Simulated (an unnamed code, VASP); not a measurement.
**Cross-check of W (zigzag W chain) between VASP and the unnamed code**

One calculation is typed for both programs; each brings its own data sets. How far apart do they land? The structure shown is the end of the unnamed-code relaxation below.

Program: the unnamed code. Level of theory: plane waves, with VASP 6.6.1 beside it; PBE, PBEsol and RPBE. Results are calculated unless marked as measured.

In doubt: warnings of the run leave room for a lower electronic state (step 2), so energies may not be the lowest and differences between runs may mislead.

**1. Starting point**

The cell holds 2 atoms: 2 W. Its edges and angles: a = 9.000 Å, b = 7.500 Å, c = 2.979 Å, α = 90.0°, β = 90.0°, γ = 90.0°. Vacuum lies along a and b. The structure's axis is c.

**2. The unnamed code: relaxation, PBE**

The unnamed code runs on its default PAW (the set named soft_2) files.

This run makes the geometry at which the two programs are then compared.

The input, input.yaml:

```yaml
crystal:
  lattice:
    - [9.0, 0.0, 0.0]
    - [0.0, 7.5, 0.0]
    - [0.0, 0.0, 5.4354253816]
  atoms:
    - { symbol: W, position: [0.419720363, 0.5, 0.0], spin: 2.0 }
    - { symbol: W, position: [0.580279637, 0.5, 0.5], spin: -2.0 }
magnetization:
  spin_polarized: true
kpoints:
  mp_grid: { grid: [1, 1, 15] }
scf:
  occupations: { method: fermi_dirac, width: 0.05 }
hamiltonian:
  xc: pbe
relax:
  cell: { fix: [a, b, alpha, beta, gamma] }
  max_steps: 60
```

The run is started by

```bash
dft run input.yaml --threads 4 --pin off --max-ram 8192MiB --backend cpu --events-out ev --progress --plain --runs-dir out
```

Numbers of over 12 decimals in the logs are rounded to 6 here.

What it wrote:

```text
Engine: dft, aarch64-unknown-linux-gnu
Pseudopotentials: kind: paw
Pseudopotential: W, paw, valence charge 14, recommended cutoff 420 eV (normal), W.paw
Functional definition: PBE
  parameter kappa = 0.804
  parameter beta = 0.066725
  exchange = pbe_x(kappa = kappa, mu = beta*pi^2/3)
  correlation = pbe_c(beta = beta)
Crystal: 2 atoms, lattice volume = 366.891 Å³
Basis set: ecut = 420 eV, 7205 PW (Γ), exchange–correlation on 128×108×80 points (8 copies of the dense FFT grid, shifted against one another)
Bands: 20, of which v1, the nominal top of the filled ones, is band 14 counted from 1 (13 counted from 0)
Symmetry: 4 space group operations
Space group: Pmm2 (ITA 25), of the structure as read, at distance tolerance 7.2e-5 Å
Magnetic group: BNS 51.293 (UNI 391), of the structure as read, at distance tolerance 7.2e-5 Å
k-points: 8 of 15
Non-local potential: W, projectors of the file, l = 0: 3, l = 1: 2, l = 2: 2, l = 3: 1
PAW form: soft (Blöchl's): semilocal exchange-correlation on the pseudo side does not see the compensation charge
PAW one-centre angular grid: W, 590 points (default); XC on 64 Gauss nodes
Initial density: superposition of atomic densities (neutral atoms: chi_scale 0, normalization atom)
Starting moments: Σ|m| = 4 μB on 2 of 2 sites
Starting magnetic order: antiferromagnet; an inversion exchanges its spin sublattices: spin-degenerate at every k-point
Initial wavefunctions: pseudopotential atomic-orbital guess
Functional: x = pbe(κ = 0.804, μ = 0.219515), c = pbe(β = 0.066725)
SCF iter   1: F=—  HF=-20755.563842 eV  |F-HF|=—  |Δ(HF+E_count)|=         —  Δρ=9.73e-3 (↑9.73e-3 ↓9.73e-3)  dr2=2.37e0  dr2_m=1.09e-1  M=0.000 μB ∫|m|=4.717 μB  β_m=0.30  ethr=3.10e-3  ⟨swp⟩=5.9  Hψ=1510  notcnv=0
Mixer restart at iter 1: flushing history
preconditioner: auto → LDOS  [metal: Δε(μ)=0.032 eV  Ē_g=2.055 eV  σ=0.050 eV  W_gap=0.15  n_scr=34 (ndim 8)  ℏωp=6.7 eV  f_vac=0.624  D(μ)=9.87/eV (n_scr^D=68)]
spin=Collinear: LDOS preconditioning applied to the charge; magnetization (m = ρ↑ − ρ↓) channel mixes plain (no charge-response kernel on spin).
SCF iter   2: F=—  HF=-20755.325857 eV  |F-HF|=—  |Δ(HF+E_count)|=   2.38e-1  Δρ=7.70e-3 (↑7.70e-3 ↓7.70e-3)  dr2=9.72e-1  dr2_m=1.09e-1  M=-0.000 μB ∫|m|=5.088 μB  β_m=0.58  ethr=3.10e-3  ⟨swp⟩=2.0  Hψ=532  notcnv=0
SCF iter   3: F=—  HF=-20755.589662 eV  |F-HF|=—  |Δ(HF+E_count)|=   2.64e-1  Δρ=5.80e-3 (↑5.80e-3 ↓5.80e-3)  dr2=4.63e-2  dr2_m=1.01e-1  M=-0.000 μB ∫|m|=6.352 μB  β_m=0.79  ethr=3.10e-3  ⟨swp⟩=2.1  Hψ=514  notcnv=0
SCF iter   4: F=—  HF=-20756.396333 eV  |F-HF|=—  |Δ(HF+E_count)|=         —  Δρ=8.46e-3 (↑8.46e-3 ↓8.46e-3)  dr2=1.27e-1  dr2_m=2.24e-1  M=0.000 μB ∫|m|=8.010 μB  β_m=0.79  ethr=1.65e-4  ⟨swp⟩=3.0  Hψ=804  notcnv=0
Mixer restart at iter 4: flushing history
SCF iter   5: F=—  HF=-20756.444767 eV  |F-HF|=—  |Δ(HF+E_count)|=   4.84e-2  Δρ=2.47e-3 (↑2.47e-3 ↓2.47e-3)  dr2=1.22e-2  dr2_m=1.88e-2  M=-0.000 μB ∫|m|=8.214 μB  β_m=0.89  ethr=1.65e-4  ⟨swp⟩=3.2  Hψ=788  notcnv=0  defer=2
SCF iter   6: F=—  HF=-20756.476141 eV  |F-HF|=—  |Δ(HF+E_count)|=   3.14e-2  Δρ=6.39e-4 (↑6.39e-4 ↓6.39e-4)  dr2=1.36e-3  dr2_m=1.21e-3  M=0.000 μB ∫|m|=8.392 μB  β_m=0.95  ethr=4.34e-5  ⟨swp⟩=3.9  Hψ=736  notcnv=0  defer=2
SCF iter   7: F=—  HF=-20756.478346 eV  |F-HF|=—  |Δ(HF+E_count)|=   2.21e-3  Δρ=2.01e-4 (↑2.01e-4 ↓2.01e-4)  dr2=2.37e-4  dr2_m=9.68e-5  M=-0.000 μB ∫|m|=8.432 μB  β_m=0.93  ethr=4.87e-6  ⟨swp⟩=2.0  Hψ=630  notcnv=0  defer=2
SCF iter   8: F=—  HF=-20756.478516 eV  |F-HF|=—  |Δ(HF+E_count)|=   1.70e-4  Δρ=5.85e-5 (↑5.85e-5 ↓5.85e-5)  dr2=3.12e-5  dr2_m=6.39e-6  M=0.000 μB ∫|m|=8.449 μB  β_m=0.92  ethr=8.47e-7  ⟨swp⟩=2.0  Hψ=600  notcnv=0  defer=8
[...]
SCF 1 converged in 11 iterations: F = -20756.478504 eV  dr2 = 1.45e-9
  greatest PAW one-centre occupation: 1.000 electrons in one spin orbital (limit 2), on the W atom at site 0 (counted from 0), in its partial waves of l = 0
[...]
spin=Collinear: Resta preconditioning applied to the charge; magnetization (m = ρ↑ − ρ↓) channel mixes plain (no charge-response kernel on spin).
[...]
SCF iter  13: F=-20762.063082 eV  HF=-20762.063082 eV  |F-HF|=3.64e-12  |Δ(HF+E_count)|=   1.63e-9  Δρ=2.22e-8 (↑1.42e-8 ↓2.22e-8)  dr2=1.84e-12  dr2_m=4.90e-13  M=-0.000 μB ∫|m|=0.000 μB  ethr=1.00e-12  ⟨swp⟩=5.4  Hψ=1881  notcnv=0
the starting moments were not kept: the SCF closed with an absolute magnetisation of 9.5e-5 μB, where they sum to 4 μB in size (2 sites). That is at most 0.1 of that sum.
The SCF converged. Along the directions that its mixing steps explored, a Ritz value of the dielectric operator 1 − χ₀K read negative at each of the last 4 readings (its real part and the size of its imaginary part sum to between -0.025 and -0.021).
SCF 14 converged in 13 iterations: F = -20762.063082 eV  dr2 = 1.84e-12
relax step  14: F+E_penalty+E_count = -20762.06308206 eV  Δ(F+E_penalty+E_count) = -2.365e-4 eV  max|allowed force component| = 9.790e-5 eV/Å  Δτ_max = 0.0016 Å  P = -0.016 GPa  Ω = 201.089 Å³  energy of the carried Pulay correction = +6.487e-3 eV  fix = [a, b, alpha, beta, gamma]  reactions: a +0.255, b -0.308 GPa  (13 SCF iters, accepted)
Basis set: ecut = 420 eV, 3887 PW (Γ), exchange–correlation on 128×108×40 points (8 copies of the dense FFT grid, shifted against one another)
Initial wavefunctions: pseudopotential atomic-orbital guess (no wavefunctions were taken with the density)
iter 1 solved again at ethr=2.01e-7 eV; its pass at ethr=3.10e-3 eV (dr2=5.62e-5 eV) is discarded
SCF iter   1: F=—  HF=-20762.061538 eV  |F-HF|=—  |Δ(HF+E_count)|=         —  Δρ=7.75e-5 (↑7.75e-5 ↓7.75e-5)  dr2=6.83e-6  dr2_m=1.11e-12  M=0.000 μB ∫|m|=0.000 μB  β_m=0.65  ethr=2.01e-7  ⟨swp⟩=4.0  Hψ=2484  notcnv=0
preconditioner: auto → Resta (q_TF=auto, 1.964 Å⁻¹)  ε∞=6.0  [insulator: Δε(μ)=0.113 eV  Ē_g=4.050 eV  σ=0.050 eV  W_gap=0.51  n_scr=20 (ndim 8)  ℏωp=9.1 eV  f_vac=0.601  D(μ)=2.49/eV (n_scr^D=10)  ε∞_Penn≈6.0  vacuum switching on, ρ_ref=1.2e-3 e/Å³]
spin=Collinear: Resta preconditioning applied to the charge; magnetization (m = ρ↑ − ρ↓) channel mixes plain (no charge-response kernel on spin).
SCF iter   2: F=—  HF=-20762.061548 eV  |F-HF|=—  |Δ(HF+E_count)|=   9.29e-6  Δρ=2.87e-5 (↑2.87e-5 ↓2.87e-5)  dr2=8.65e-7  dr2_m=7.30e-13  M=0.000 μB ∫|m|=0.000 μB  β_m=0.62  ethr=2.44e-8  ⟨swp⟩=2.1  Hψ=544  notcnv=0
SCF iter   3: F=—  HF=-20762.061549 eV  |F-HF|=—  |Δ(HF+E_count)|=   1.53e-6  Δρ=4.99e-6 (↑4.99e-6 ↓4.99e-6)  dr2=7.32e-8  dr2_m=5.62e-13  M=0.000 μB ∫|m|=0.000 μB  β_m=0.77  ethr=3.09e-9  ⟨swp⟩=2.6  Hψ=506  notcnv=0
SCF iter   4: F=—  HF=-20762.061549 eV  |F-HF|=—  |Δ(HF+E_count)|=   9.45e-8  Δρ=5.25e-7 (↑5.25e-7 ↓5.24e-7)  dr2=3.78e-9  dr2_m=5.64e-13  M=-0.000 μB ∫|m|=0.000 μB  β_m=0.89  ethr=2.61e-10  ⟨swp⟩=2.0  Hψ=418  notcnv=0
SCF iter   5: F=—  HF=-20762.061549 eV  |F-HF|=—  |Δ(HF+E_count)|=  5.13e-10  Δρ=9.83e-8 (↑9.78e-8 ↓9.83e-8)  dr2=1.73e-10  dr2_m=5.24e-13  M=0.000 μB ∫|m|=0.000 μB  β_m=0.94  ethr=1.35e-11  ⟨swp⟩=2.0  Hψ=420  notcnv=0
SCF iter   6: F=—  HF=-20762.061549 eV  |F-HF|=—  |Δ(HF+E_count)|=   7.87e-9  Δρ=4.52e-8 (↑4.52e-8 ↓4.50e-8)  dr2=3.20e-11  dr2_m=6.14e-13  M=0.000 μB ∫|m|=0.000 μB  β_m=0.97  ethr=1.00e-12  ⟨swp⟩=2.1  Hψ=436  notcnv=0
SCF iter   7: F=—  HF=-20762.061549 eV  |F-HF|=—  |Δ(HF+E_count)|=  2.55e-11  Δρ=2.37e-8 (↑2.37e-8 ↓2.35e-8)  dr2=3.88e-12  dr2_m=6.73e-13  M=-0.000 μB ∫|m|=0.000 μB  β_m=0.99  ethr=1.00e-12  ⟨swp⟩=1.1  Hψ=322  notcnv=0
SCF iter   8: F=-20762.061549 eV  HF=-20762.061549 eV  |F-HF|=3.64e-12  |Δ(HF+E_count)|=  7.28e-12  Δρ=1.60e-8 (↑1.53e-8 ↓1.60e-8)  dr2=7.31e-13  dr2_m=3.45e-13  M=-0.000 μB ∫|m|=0.000 μB  ethr=1.00e-12  ⟨swp⟩=5.0  Hψ=1304  notcnv=0
the starting moments were not kept: the SCF closed with an absolute magnetisation of 1.1e-4 μB, where they sum to 4 μB in size (2 sites). That is at most 0.1 of that sum.
SCF 15 converged in 8 iterations: F = -20762.061549 eV  dr2 = 7.31e-13
relax step  15: F+E_penalty+E_count = -20762.06154916 eV  Δ(F+E_penalty+E_count) = +1.533e-3 eV  max|allowed force component| = 6.301e-5 eV/Å  Δτ_max = 0.0000 Å  P = -0.023 GPa  Ω = 201.089 Å³  fix = [a, b, alpha, beta, gamma]  reactions: a +0.249, b -0.314 GPa  stress off target by 5.37e-3 GPa on what of the cell is left free  SCF on the basis re-selected at this cell (its energy is not comparable with the rows above)  (8 SCF iters)
basis re-selected at this cell: Δ(F+E_penalty+E_count) = +1.533e-3 eV, ΔP = -0.007 GPa vs the last step (what re-selecting the basis moved, of the pressure what is left beyond the Pulay correction that the steps carried, after the strain that the cell walked since its last selection, with what the two solves' SCF thresholds leave and, on support functions, any second-order correction that the steps lacked; it is no measure of the basis error at this ecutwfc). The dense FFT grid was sized anew with the basis: this SCF ran on 64×54×20 points, the steps before it on 64×54×40, so part of this shift can come from that change (see relax.cell in the input reference). [rest of the remark cut]
SCF converged after 8 iterations
Magnetization: -0.0000 μB (14.0000 up, 14.0000 down)
Absolute magnetization: 0.0001 μB (∫|ρ↑−ρ↓|, with the PAW one-centre terms)
Spin contamination: 0.0000 ħ² per cell (⟨S²⟩ above its minimum at these occupations)
Per-site moments (μB) at R_I (Å): [(-2.6920514047993662e-5, 0.947987), (2.6920040102211685e-5, 0.947987)]
Free energy (F): -20762.061549 eV
Harris-Foulkes:  -20762.061549 eV  (|F-HF|=3.64e-12)
Internal energy: -20762.041180 eV  (E = F + TS)
E sigma→0 (E₀):  -20762.051365 eV
Entropy (-TS):   -0.020369 eV (-10.185 meV/atom)
Fermi energy:    0.405825 eV
--- Per-component energies (eV) ---
  E_band       = -767.053912
  E_kinetic    = 892.917079
  E_local      = -6583.670547  (includes V_loc(G=0)·N_el)
  E_nonlocal   = 11.600410
  E_hartree    = 2815.300870
  E_xc         = -525.674404
  E_vxc        = -466.638006  (∫ρ·V_xc dr)
  E_paw        = -17127.112063  (= ΣΔE_a)
  E_vpaw       = -251.864534  (= ΣTr[D̂ρ^β])
  E_aug_tail   = -0.000123  (compensation charges beyond the density's cutoff)
  E_ewald      = -245.402401
  E_smearing   = -0.020369  (= −TS)
  E_closure    = -0.000000  (closes the sum)
  Σ components = -20762.061549   (vs F -20762.061549, Δ=0.00e0)
--- Forces (eV/Å), atoms counted from 1 ---
  atom   1  W     -0.00006306     0.00000000     0.00000000
  atom   2  W      0.00006295     0.00000000     0.00000000
  max |Σ_I F_I| component: 1.06e-7 eV/Å
--- Stress (GPa, compression-positive) ---
        0.249040       0.000000       0.000000
        0.000000      -0.313536       0.000000
        0.000000       0.000000      -0.005373
  P = ⅓ Tr σ = -0.0233 GPa (-0.233 kbar)
--- Relaxed structure (14 steps of the walk, 14 accepted, 1 SCFs on fresh bases) ---
  F+E_penalty+E_count = -20762.06154916 eV   max|allowed force component| = 6.301e-5 eV/Å   (the final SCF, on the basis selected at the relaxed cell)
  cell:  # Å, volume = 201.0893 Å³
    - [9.0, 0.0, 0.0]
    - [0.0, 7.5, 0.0]
    - [0.0, 0.0, 2.979101]
  atoms:
    - { symbol: W, position: [0.402774, 0.5, 0.0] }
    - { symbol: W, position: [0.597226, 0.5, 0.5] }
```

Elapsed: 67 s, on 4 threads of Arm Neoverse V1, shared host.

**3. VASP: single point, PBE**

The same cell, functional, mesh and smearing now go to VASP, with its own data sets.

Lines of VASP's logs that name or quote its potential files are left out.

The input, INCAR:

```
SYSTEM = W
PREC = Accurate
ENCUT = 600
EDIFF = 1E-06
NELM = 200
ISMEAR = -1
SIGMA = 0.05
LREAL = .FALSE.
ALGO = Normal
GGA = PE
NBANDS = 13
ISPIN = 2
MAGMOM = -0 0
LASPH = .TRUE.
LMAXMIX = 4
LORBIT = 11
LWAVE = .FALSE.
LCHARG = .FALSE.
ISIF = 2
GGA_COMPAT = .FALSE.
KPAR = 2
```

The input, POSCAR:

```
W
1.0
    9.0000000000      0.0000000000      0.0000000000
    0.0000000000      7.5000000000      0.0000000000
    0.0000000000      0.0000000000      2.9791013676
W
2
Direct
    0.4027740467      0.5000000000      0.0000000000
    0.5972259533      0.5000000000      0.5000000000
```

The input, KPOINTS:

```
Automatic mesh
0
Gamma
1 1 15
0 0 0
```

The projector-augmented-wave data sets are W (PBE family, release 64).

The run is started by

```bash
mpirun -np 2 vasp_std
```

What it wrote:

```text
[banner, memory and clock lines left out]
running    2 mpi-ranks, on    1 nodes
 distrk:  each k-point on    1 cores,    2 groups
 distr:  one band on    1 cores,    1 groups

 POSCAR found type information on POSCAR W
 POSCAR found :  1 types and       2 ions
 LDA part: xc-table for (Slater+PW92), standard interpolation
 POSCAR, INCAR and KPOINTS ok, starting setup
 FFT: planning ... GRIDC
 FFT: planning ... GRID_SOFT
 FFT: planning ... GRID
 WAVECAR not read
 entering main loop
       N       E                     dE             d eps       ncg     rms          rms(c)
DAV:   1     0.503803747338E+02    0.50380E+02   -0.36877E+03   416   0.702E+02
DAV:   2    -0.124228184101E+02   -0.62803E+02   -0.55799E+02   738   0.110E+02
DAV:   3    -0.206881406932E+02   -0.82653E+01   -0.80102E+01   580   0.464E+01
DAV:   4    -0.209058910246E+02   -0.21775E+00   -0.21406E+00   629   0.783E+00
DAV:   5    -0.209096077497E+02   -0.37167E-02   -0.37158E-02   561   0.755E-01    0.189E+01
DAV:   6    -0.189500947659E+02    0.19595E+01   -0.43697E+00   526   0.802E+00    0.103E+01
DAV:   7    -0.186416610187E+02    0.30843E+00   -0.10101E+00   532   0.521E+00    0.127E+00
DAV:   8    -0.186364965376E+02    0.51645E-02   -0.54474E-02   517   0.125E+00    0.311E-01
DAV:   9    -0.186352756047E+02    0.12209E-02   -0.43421E-03   532   0.313E-01    0.830E-02
DAV:  10    -0.186358339212E+02   -0.55832E-03   -0.64081E-04   509   0.118E-01    0.614E-02
DAV:  11    -0.186366671456E+02   -0.83322E-03   -0.47859E-04   446   0.138E-01    0.554E-02
DAV:  12    -0.186370663319E+02   -0.39919E-03   -0.17020E-04   517   0.802E-02    0.217E-02
DAV:  13    -0.186373418134E+02   -0.27548E-03   -0.79092E-05   446   0.595E-02    0.191E-02
DAV:  14    -0.186373659463E+02   -0.24133E-04   -0.12426E-05   521   0.252E-02    0.505E-03
DAV:  15    -0.186373693050E+02   -0.33587E-05   -0.53000E-06   436   0.178E-02    0.363E-03
DAV:  16    -0.186373701154E+02   -0.81039E-06   -0.14665E-06   521   0.965E-03
   1 F= -.18637370E+02 E0= -.18627095E+02  d E =-.205502E-01  mag=     0.0000
```

From OUTCAR (step 3):

```text
ion  position               nearest neighbor table
   1  0.403  0.500  0.000-   2 2.30   2 2.30
   2  0.597  0.500  0.500-   1 2.30   1 2.30

  LATTYP: Found a simple orthorhombic cell.
 ALAT       =     2.9791013676
 B/A-ratio  =     2.5175376983
 C/A-ratio  =     3.0210452380

 Subroutine GETGRP returns: Found  8 space group operations
 (whereof  4 operations were pure point group operations)

The static configuration has the point symmetry C_2v.
 The point group associated with its full space group is D_2h.

 Found      8 irreducible k-points:

   k-points           NKPTS =      8   k-points in BZ     NKDIM =      8   number of bands    NBANDS=     13

   dimension x,y,z NGX =    72 NGY =   60 NGZ =   24
   dimension x,y,z NGXF=   144 NGYF=  120 NGZF=   48

   ENCUT  =  600.0 eV  44.10 Ry    6.64 a.u.  17.98 14.98  5.95*2*pi/ulx,y,z

   NELECT =      12.0000    total number of electrons

 k-points in reciprocal lattice and weights: Automatic mesh
   0.00000000  0.00000000  0.00000000       0.067
   0.00000000  0.00000000  0.06666667       0.133
   0.00000000  0.00000000  0.13333333       0.133
   0.00000000  0.00000000  0.20000000       0.133
   0.00000000  0.00000000  0.26666667       0.133
   0.00000000  0.00000000  0.33333333       0.133
   0.00000000  0.00000000  0.40000000       0.133
   0.00000000  0.00000000  0.46666667       0.133

 average (electrostatic) potential at core
       1 -47.2742       2 -47.2742

 E-fermi :  -1.9351

 spin component 1
 k-point     1 :       0.0000    0.0000    0.0000
  band No.  band energies     occupation
    ...
      2      -6.8363      1.00000
      3      -3.9538      1.00000
      4      -3.7804      1.00000
      5      -3.6697      1.00000
      6      -2.4616      0.99997
      7      -1.4174      0.00003
      8      -1.2584      0.00000
      9      -0.8700      0.00000
     10      -0.5907      0.00000
     11      -0.5103      0.00000
    ...

 k-point     2 :       0.0000    0.0000    0.0667
  band No.  band energies     occupation
    ...
      3      -3.9671      1.00000
      4      -3.9634      1.00000
      5      -3.6165      1.00000
      6      -2.2391      0.99772
      7      -1.9865      0.73678
      8      -0.7949      0.00000
      9      -0.7213      0.00000
     10      -0.6607      0.00000
     11      -0.4470      0.00000
     12       1.4148      0.00000
    ...

 k-point     3 :       0.0000    0.0000    0.1333
  band No.  band energies     occupation
    ...
      2      -6.2444      1.00000
      3      -4.3080      1.00000
      4      -4.0028      1.00000
      5      -3.4617      1.00000
      6      -2.6234      1.00000
      7      -1.8047      0.06864
      8      -0.8061      0.00000
      9      -0.5716      0.00000
     10      -0.2516      0.00000
     11      -0.1748      0.00000
    ...

 k-point     4 :       0.0000    0.0000    0.2000
  band No.  band energies     occupation
    ...
      2      -5.5422      1.00000
      3      -4.5987      1.00000
      4      -4.0935      1.00000
      5      -3.2245      1.00000
      6      -3.2187      1.00000
      7      -1.3951      0.00002
      8      -0.9049      0.00000
      9      -0.2428      0.00000
     10       0.0759      0.00000
     11       0.0887      0.00000
    ...

 k-point     5 :       0.0000    0.0000    0.2667
  band No.  band energies     occupation
    ...
      2      -4.8861      1.00000
      3      -4.5108      1.00000
      4      -4.2410      1.00000
      5      -3.7363      1.00000
      6      -2.9571      1.00000
      7      -1.1167      0.00000
      8      -0.8711      0.00000
      9      -0.7785      0.00000
     10       0.3460      0.00000
     11       0.5707      0.00000
    ...

 k-point     6 :       0.0000    0.0000    0.3333
  band No.  band energies     occupation
    ...
      2      -4.4146      1.00000
      3      -4.3528      1.00000
      4      -4.1487      1.00000
      5      -3.4926      1.00000
      6      -2.7672      1.00000
      7      -1.1986      0.00000
      8      -1.0069      0.00000
      9      -0.6869      0.00000
     10       0.7091      0.00000
     11       0.9636      0.00000
    ...

  Total       -1.9545506     -0.3936092     -1.6813189      0.0000000      0.0000000      0.0000000
  in kB      -15.5728622     -3.1360773    -13.3958919      0.0000000      0.0000000      0.0000000
  external PRESSURE =     -10.7016105 kB  Pullay stress =       0.0000000 kB

  energy-cutoff  :      600.00
  volume of cell :      201.09
      direct lattice vectors                 reciprocal lattice vectors
     9.000000000  0.000000000  0.000000000     0.111111111  0.000000000  0.000000000
     0.000000000  7.500000000  0.000000000     0.000000000  0.133333333  0.000000000
     0.000000000  0.000000000  2.979101368     0.000000000  0.000000000  0.335671693

 POSITION                                       TOTAL-FORCE (eV/Angst)
 -----------------------------------------------------------------------------------
      3.62497      3.75000      0.00000         1.295855      0.000000      0.000000
      5.37503      3.75000      1.48955        -1.295855      0.000000      0.000000
 -----------------------------------------------------------------------------------
    total drift:                               -0.000000      0.000000      0.000000

  FREE ENERGIE OF THE ION-ELECTRON SYSTEM (eV)
  ---------------------------------------------------
  free  energy   TOTEN  =       -18.6373701154 eV

  energy  without entropy=      -18.6168198753  energy(sigma->0) =      -18.62709500

 total charge
# of ion       s       p       d       tot
------------------------------------------
    1        0.755   0.302   4.317   5.373
    2        0.755   0.302   4.317   5.373
--------------------------------------------------
tot          1.509   0.605   8.633  10.747

 magnetization (x)
# of ion       s       p       d       tot
------------------------------------------
    1        0.000  -0.000   0.000   0.000
    2        0.000  -0.000   0.000   0.000
--------------------------------------------------
tot          0.000  -0.000   0.000   0.000

[... 4 further parts left out ...]
```

(Continued in part 2 of 2.)

[Lines on the potential files, build, host, timing and source positions are cut from VASP's logs without a mark.]

[Logs are printed without paths, hosts, clocks, repeated set-up lines and the standing remarks that a program may print on its own settings, such as how far it seeks lower states.]

[Hosts, paths, dates, database ids (printed as entryN), source tags and the programs' standing remarks are cut or masked in the printed files.]

[VASP runs that did not converge can be left out without a line of their own.]
